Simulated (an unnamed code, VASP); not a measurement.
# BiN: VASP beside the unnamed code

Wanted: the spread between two codes on one cell, functional and k mesh. The cell is invented: As first built, before any earlier steps moved the atoms (in the runner's words): it takes the LuN structure with some of its atoms replaced by other elements, volume scaled by an estimate. It may not be a known or stable phase. The cell is taken from a series of VASP runs on this material, whose earlier steps may have relaxed, scaled or displaced it; both programs get it as it stands.

Method: plane waves, with VASP 6.6.1 beside it; band structure at HSE06, spin-orbit coupling, in the unnamed code.

**1. The structure**

The structure is cubic, space group Fm-3m (No. 225). The conventional cell has a = 5.148 Å, b = 5.148 Å, c = 5.148 Å, α = 90.00°, β = 90.00°, γ = 90.00°. Bi has 6 N at 2.57 Å nearest. N has 6 Bi at 2.57 Å nearest. As first built, before any earlier steps moved the atoms (in the runner's words): sites of the LuN structure (space group 225) filled with other elements, volume scaled by an estimate. Farther neighbours and most contacts between anions are not listed.

**2. The unnamed code: band structure, HSE06, spin-orbit coupling**

The unnamed code runs on its fully relativistic PAW (standard-fr) files.

The same path points are solved in both programs, so levels can be compared one by one.

Contents of input.yaml:

```yaml
crystal:
  lattice:
    - [0.0, 2.5738746944, 2.5738746944]
    - [2.5738746944, 0.0, 2.5738746944]
    - [2.5738746944, 2.5738746944, 0.0]
  atoms:
    - { symbol: Bi, position: [0.0, 0.0, 0.0] }
    - { symbol: "N", position: [0.5, 0.5, 0.5] }
hamiltonian:
  xc: { exchange: pbe, correlation: pbe, exx: { coeff: 0.25, omega: 0.2 } }
  pseudopotentials: { kind: paw_fr }
magnetization:
  noncollinear: true
  spin_orbit: true
kpoints:
  mp_grid: { grid: [5, 5, 5] }
  band_path:
    path:
      - [0.0, 0.0, 0.0]
      - [0.5, 0.0, 0.5]
      - [0.5, 0.2, 0.7]
      - [0.4, 0.35, 0.75]
      - [0.225, 0.225, 0.45]
      - [0.15, 0.15, 0.3]
      - [0.2, 0.2, 0.2]
      - [0.55, 0.4, 0.55]
      - [0.6, 0.25, 0.65]
      - [0.5, 0.25, 0.75]
      - [0.5, 0.45, 0.55]
      - [0.5, 0.5, 0.5]
      - [0.375, 0.375, 0.75]
      - [0.5, 0.0, 0.5]
    npoints: 1
scf:
  occupations: { method: gaussian, width: 0.02 }
  n_extra_bands: 14
output:
  forces: true
  stress: true
  eigenvalues: true
```

Run with:

```
$ dft run input.yaml --threads 4 --pin off --max-ram 9216MiB --backend cpu --events-out ev --progress --plain --runs-dir out
```

Numbers of over 12 decimals in the logs are rounded to 6 here.

What it wrote:

```text
Warning: output.stress: scf.convergence.dr2_threshold = 1e-7 eV (the SCF's general default) is looser than the 2e-10 eV advised for a printed stress (1e-10 eV for each atom of the cell: 2). What an SCF threshold leaves in a stress goes as its square root, and in the free energy as the threshold itself, and one threshold admits the most on a small cell: [figures from the program's tests cut] Set scf.convergence.dr2_threshold to 2e-10 eV or tighter. The threshold is an SCF's pass mark: one that does not reach it within its budget of iterations ends unconverged, or closes short of it on a stop that the run arms, and scf.convergence.dr2_threshold's page says what that costs each kind of run
Warning: output.stress: scf.exx.energy_threshold = 1e-6 eV is looser than the 2e-8 eV advised for a stress under a hybrid functional (1e-8 eV for each atom of the cell: 2). Every SCF of the exchange loop can meet its threshold on dr2 while the loop round them stops early: no threshold on dr2 bounds what that leaves in the stress. Set scf.exx.energy_threshold to 2e-8 eV or tighter. The threshold is the loop's pass mark: a loop that does not reach it within its budget of cycles ends unconverged, and scf.exx.energy_threshold's page has the law
scf.n_extra_bands = 14 over 20 filled bands (N_el = 20.0): the run solves 34 bands
Engine: dft, aarch64-unknown-linux-gnu
Pseudopotentials: kind: paw_fr
Pseudopotential: Bi, paw_fr, valence charge 15, recommended cutoff 420 eV (normal), Bi.paw#standard-fr
Pseudopotential: N, paw_fr, valence charge 5, recommended cutoff 420 eV (normal), N.paw#standard-fr
Functional definition: unnamed
  parameter a_1 = 0.25
  parameter omega_1 = 0.2/angstrom
  exchange = pbe_x + (-a_1)*pbe_x_sr(omega_1) + a_1*exact_x_sr(omega_1)
  correlation = pbe_c
non-collinear run that drives no moment, with spin-orbit: no starting moment large enough to seed its density (crystal.atoms[].spin), no starting occupations that ask for one, no magnetisation constraint and no magnetic field, so the semilocal B_xc is pinned to zero
Crystal: 2 atoms, lattice volume = 34.103 Å³
Basis set: ecut = 420 eV, 645 PW (Γ), exchange–correlation on 50×50×50 points (8 copies of the dense FFT grid, shifted against one another)
Bands: 34, of which v1, the nominal top of the filled ones, is band 20 counted from 1 (19 counted from 0)
Symmetry: 48 space group operations + 48 with time reversal
Magnetic group: BNS 225.117 (UNI 1619), of the structure as read, at distance tolerance 3.2e-5 Å
k-points: 10 of 125
Projection manifold: j_resolved (fully-relativistic pseudo-atomic orbitals)
Non-local potential: Bi, projectors of the file, l = 0: 2, l = 1: 4, l = 2: 4, l = 3: 4
Non-local potential: N, projectors of the file, l = 0: 2, l = 1: 4, l = 2: 2
PAW form: soft (Blöchl's): semilocal exchange-correlation on the pseudo side does not see the compensation charge
PAW frozen core: Bi, regenerated for the run's functional, and the local potential with it (the file was generated under x = pbe(κ = 0.804, μ = 0.219515), c = pbe(β = 0.066725))
PAW frozen core: N, regenerated for the run's functional, and the local potential with it (the file was generated under x = pbe(κ = 0.804, μ = 0.219515), c = pbe(β = 0.066725))
PAW one-centre angular grid: Bi, 590 points (default); XC on 160 Gauss nodes
PAW one-centre angular grid: N, 110 points (default); XC on 64 Gauss nodes
Initial density: superposition of atomic densities (chi_scale 0.1, normalization cell, long waves kept (reshape's long-wave potential 0.00 eV rms))
Initial wavefunctions: pseudopotential atomic-orbital guess
Functional: x = pbe(κ = 0.804, μ = 0.219515), c = pbe(β = 0.066725), warm-up for x = pbe(κ = 0.804, μ = 0.219515) + 0.25 (exact − pbe) at short range (hse, ω = 0.2 Å⁻¹), c = pbe(β = 0.066725)
SCF iter   1: F=—  HF=-12820.890188 eV  |F-HF|=—  |Δ(HF+E_count)|=         —  Δρ=5.26e-2  dr2=1.47e0  dr2_m=0.00e0 (ungated)  ethr=1.00e-1  |M|=0.00e0 ∫|m|=0.00e0 μB  |m|>n=0.0e0 m-floor=0.0e0 τ_xc=0.0e0  β_m=0.30  ⟨swp⟩=6.3  Hψ=1216  notcnv=0
preconditioner: auto → none  [insulator: Δε(μ)=1.094 eV  Ē_g=23.355 eV  σ=0.020 eV  W_gap=1.00  n_scr=14 (ndim 8)  ℏωp=28.4 eV  f_vac=0.000  D(μ)=0.00/eV (n_scr^D=0)]
SCF iter   2: F=—  HF=-12820.655152 eV  |F-HF|=—  |Δ(HF+E_count)|=   2.35e-1  Δρ=2.97e-2  dr2=1.87e-1  dr2_m=0.00e0 (ungated)  ethr=7.35e-3  |M|=0.00e0 ∫|m|=0.00e0 μB  |m|>n=0.0e0 m-floor=0.0e0 τ_xc=0.0e0  β_m=0.28  ⟨swp⟩=3.2  Hψ=794  notcnv=0
SCF iter   3: F=—  HF=-12820.631237 eV  |F-HF|=—  |Δ(HF+E_count)|=   2.39e-2  Δρ=1.57e-2  dr2=5.41e-2  dr2_m=0.00e0 (ungated)  ethr=9.36e-4  |M|=0.00e0 ∫|m|=0.00e0 μB  |m|>n=0.0e0 m-floor=0.0e0 τ_xc=0.0e0  β_m=0.52  ⟨swp⟩=3.0  Hψ=726  notcnv=0
iter 4 solved again at ethr=4.92e-6 eV; its pass at ethr=2.70e-4 eV (dr2=9.84e-4 eV) is discarded
SCF iter   4: F=—  HF=-12820.629366 eV  |F-HF|=—  |Δ(HF+E_count)|=   1.87e-3  Δρ=1.86e-3  dr2=1.01e-3  dr2_m=0.00e0 (ungated)  ethr=4.92e-6  |M|=0.00e0 ∫|m|=0.00e0 μB  |m|>n=0.0e0 m-floor=0.0e0 τ_xc=0.0e0  β_m=0.51  ⟨swp⟩=4.7  Hψ=1638  notcnv=0  defer=6
[...]
Frozen-core exchange: fock
SCF iter   1: F=—  HF=-12794.367689 eV  |F-HF|=—  |Δ(HF+E_count)|=         —  Δρ=7.93e-3  dr2=1.22e-2  dr2_m=0.00e0 (ungated)  ethr=2.77e-7  |M|=0.00e0 ∫|m|=0.00e0 μB  |m|>n=0.0e0 m-floor=0.0e0 τ_xc=0.0e0  β_m=0.30  ⟨swp⟩=9.2  Hψ=1982  notcnv=0
preconditioner: auto → none  [insulator: Δε(μ)=0.892 eV  Ē_g=25.526 eV  σ=0.020 eV  W_gap=1.00  n_scr=14 (ndim 8)  ℏωp=28.4 eV  f_vac=0.000  D(μ)=0.00/eV (n_scr^D=0)]
SCF iter   2: F=—  HF=-12794.363168 eV  |F-HF|=—  |Δ(HF+E_count)|=   4.52e-3  Δρ=2.68e-3  dr2=2.52e-3  dr2_m=0.00e0 (ungated)  ethr=2.77e-7  |M|=0.00e0 ∫|m|=0.00e0 μB  |m|>n=0.0e0 m-floor=0.0e0 τ_xc=0.0e0  β_m=0.58  ⟨swp⟩=4.0  Hψ=1020  notcnv=0
SCF iter   3: F=—  HF=-12794.369632 eV  |F-HF|=—  |Δ(HF+E_count)|=   6.46e-3  Δρ=1.55e-3  dr2=1.07e-3  dr2_m=0.00e0 (ungated)  ethr=2.77e-7  |M|=0.00e0 ∫|m|=0.00e0 μB  |m|>n=0.0e0 m-floor=0.0e0 τ_xc=0.0e0  β_m=0.58  ⟨swp⟩=4.0  Hψ=1126  notcnv=0
SCF iter   4: F=—  HF=-12794.369347 eV  |F-HF|=—  |Δ(HF+E_count)|=   2.85e-4  Δρ=1.77e-4  dr2=4.53e-5  dr2_m=0.00e0 (ungated)  ethr=2.77e-7  |M|=0.00e0 ∫|m|=0.00e0 μB  |m|>n=0.0e0 m-floor=0.0e0 τ_xc=0.0e0  β_m=0.79  ⟨swp⟩=3.4  Hψ=738  notcnv=0
SCF iter   5: F=—  HF=-12794.369460 eV  |F-HF|=—  |Δ(HF+E_count)|=   1.13e-4  Δρ=2.57e-4  dr2=3.79e-5  dr2_m=0.00e0 (ungated)  ethr=7.55e-8  |M|=0.00e0 ∫|m|=0.00e0 μB  |m|>n=0.0e0 m-floor=0.0e0 τ_xc=0.0e0  β_m=0.79  ⟨swp⟩=3.3  Hψ=752  notcnv=0  defer=2
SCF iter   6: F=-12794.369452 eV  HF=-12794.369452 eV  |F-HF|=1.79e-7  |Δ(HF+E_count)|=   8.25e-6  Δρ=2.27e-5  dr2=5.97e-7  dr2_m=0.00e0 (ungated)  ethr=7.55e-8  |M|=0.00e0 ∫|m|=0.00e0 μB  |m|>n=0.0e0 m-floor=0.0e0 τ_xc=0.0e0  ⟨swp⟩=2.8  Hψ=582  notcnv=0
SCF 2 stopped early in 6 iterations: F = -12794.369452 eV  dr2 = 5.97e-7
hybrid outer 1: dexx = +7.142e-3 eV, tail = 1.84e-5 eV
Projection manifold: j_resolved (fully-relativistic pseudo-atomic orbitals)
Exchange kernel: α = 0.2500, screened, ω = 0.2000 Å⁻¹, Wigner–Seitz truncation, v(0) = 1120.0971 eV·Å³, q-mesh 5×5×5, nearest image of the exchange supercell L = 18.20 Å, pair-density grid 15×15×15, without the augmentation charges, whose exchange is taken in its separable form by FFT convolution over the k-point mesh (sized by the pseudopotential files, 20×20×20 at the most), smooth part of the exact exchange by density-matrix convolution
Frozen-core exchange: fock
SCF iter   1: F=—  HF=-12794.369317 eV  |F-HF|=—  |Δ(HF+E_count)|=         —  Δρ=6.85e-5  dr2=1.83e-6  dr2_m=0.00e0 (ungated)  ethr=4.61e-7  |M|=0.00e0 ∫|m|=0.00e0 μB  |m|>n=0.0e0 m-floor=0.0e0 τ_xc=0.0e0  β_m=0.30  ⟨swp⟩=5.2  Hψ=906  notcnv=0
preconditioner: auto → none  [insulator: Δε(μ)=0.905 eV  Ē_g=25.538 eV  σ=0.020 eV  W_gap=1.00  n_scr=14 (ndim 8)  ℏωp=28.4 eV  f_vac=0.000  D(μ)=0.00/eV (n_scr^D=0)]
SCF iter   2: F=—  HF=-12794.369316 eV  |F-HF|=—  |Δ(HF+E_count)|=   6.87e-8  Δρ=1.62e-5  dr2=7.89e-8  dr2_m=0.00e0 (ungated)  ethr=7.41e-9  |M|=0.00e0 ∫|m|=0.00e0 μB  |m|>n=0.0e0 m-floor=0.0e0 τ_xc=0.0e0  β_m=0.65  ⟨swp⟩=3.1  Hψ=688  notcnv=0
SCF iter   3: F=—  HF=-12794.369317 eV  |F-HF|=—  |Δ(HF+E_count)|=   2.44e-7  Δρ=1.41e-5  dr2=7.45e-8  dr2_m=0.00e0 (ungated)  ethr=2.07e-10  |M|=0.00e0 ∫|m|=0.00e0 μB  |m|>n=0.0e0 m-floor=0.0e0 τ_xc=0.0e0  β_m=0.65  ⟨swp⟩=4.4  Hψ=926  notcnv=0
SCF iter   4: F=-12794.369317 eV  HF=-12794.369317 eV  |F-HF|=1.57e-9  |Δ(HF+E_count)|=   2.24e-8  Δρ=2.40e-6  dr2=2.64e-9  dr2_m=0.00e0 (ungated)  ethr=2.07e-10  |M|=0.00e0 ∫|m|=0.00e0 μB  |m|>n=0.0e0 m-floor=0.0e0 τ_xc=0.0e0  ⟨swp⟩=3.0  Hψ=596  notcnv=0
SCF 3 converged in 4 iterations: F = -12794.369317 eV  dr2 = 2.64e-9
  Residual-converged pass: ⟨swp⟩=3.0  Hψ=686  notcnv=0  max |occ|·‖R‖ = 2.3e-6 eV (tolerance 2.4e-6 eV)  dr2=2.48e-9  dr2_m=0.00e0 (ungated)  dr2_onsite=3.69e-10  max |Δocc| = 2.2e-231
hybrid outer 2: dexx = +2.437e-7 eV, tail = 1.15e-8 eV, Δε = 2.97e-3 eV (about 8.80e-5 eV left of the loop's levels)
NSCF: frozen V_eff on 14 k-points
hybrid SCF converged: 2 outer / 10 inner (+6 warm-up), last move |dexx| = 2.44e-7 eV, tail = 1.15e-8 eV
Magnetization: |M| = 0.0000 μB,  M = (+0.0000, +0.0000, +0.0000) μB
Absolute magnetization: 0.0000 μB (∫|m|)
  site 0: m = (+0.0000, +0.0000, +0.0000) μB, |m| = 0.0000 μB  (R = 1.06 Å)
  site 1: m = (+0.0000, +0.0000, +0.0000) μB, |m| = 0.0000 μB  (R = 1.06 Å)
Free energy (F): -12794.369317 eV
Frozen-core exchange: fock
Harris-Foulkes:  -12794.369317 eV  (|F-HF|=1.57e-9)
Internal energy: -12794.369317 eV  (E = F + TS)
E sigma→0 (E₀):  -12794.369317 eV
Fermi energy:    12.758691 eV
--- Per-component energies (eV) ---
  E_band       = -72.145643
  E_kinetic    = 426.353707
  E_local      = -1414.558886  (includes V_loc(G=0)·N_el)
  E_nonlocal   = 610.288906
  E_hartree    = 433.123484
  E_xc         = -170.062540
  E_vxc        = -176.084354  (∫ρ·V_xc dr)
  E_exx        = -47.817383  (= α·E_x^exact, valence–valence)
  E_paw        = -10800.074012  (= ΣΔE_a)
  E_vpaw       = -288.756496  (= ΣTr[D̂ρ^β])
  E_aug_tail   = -0.000291  (compensation charges beyond the density's cutoff)
  E_ewald      = -1831.757994
  E_core_change = 0.135694  (= ΣΔE_core)
  E_smearing   = -0.000000  (= −TS)
  E_closure    = -0.000001  (closes the sum)
  Σ components = -12794.369317   (vs F -12794.369317, Δ=0.00e0)
--- Forces (eV/Å), atoms counted from 1 ---
  atom   1  Bi    -0.00000000     0.00000000    -0.00000000
  atom   2  N      0.00000000    -0.00000000     0.00000000
  max |Σ_I F_I| component: 1.31e-29 eV/Å
--- Stress (GPa, compression-positive) ---
       -4.965260       0.000000       0.000000
       -0.000000      -4.965260      -0.000000
        0.000000       0.000000      -4.965260
  P = ⅓ Tr σ = -4.9653 GPa (-49.653 kbar)
--- Band table (eV; the first three rows and the last of 10) ---
  k-point 0: bands = [... 16 lower, 9.9871, 9.9871, 9.9871, 9.9871, 17.1043, 17.1043, 20.7624, 20.7624, ... 10 higher]
  k-point 1: bands = [... 16 lower, 10.1337, 10.1337, 10.7040, 10.7040, 15.3396, 15.3396, 17.6161, 17.6161, ... 10 higher]
  k-point 2: bands = [... 16 lower, 10.4455, 10.4455, 11.3591, 11.3591, 13.4765, 13.4765, 15.1261, 15.1261, ... 10 higher]
  k-point 9: bands = [... 16 lower, 7.2144, 7.2144, 11.2633, 11.2633, 14.9187, 14.9187, 17.4471, 17.4471, ... 10 higher]
```

It took 94 s on 4 threads of Arm Neoverse V2, shared host; peak memory 1 GiB.

(Part 1 of 2 ends here.)

[Lines on the potential files, build, host, timing and source positions are cut from VASP's logs without a mark.]

[Logs are printed without paths, hosts, clocks, repeated set-up lines and the standing remarks that a program may print on its own settings, such as how far it seeks lower states.]

[Hosts, paths, dates, database ids (printed as entryN), source tags and the programs' standing remarks are cut or masked in the printed files.]
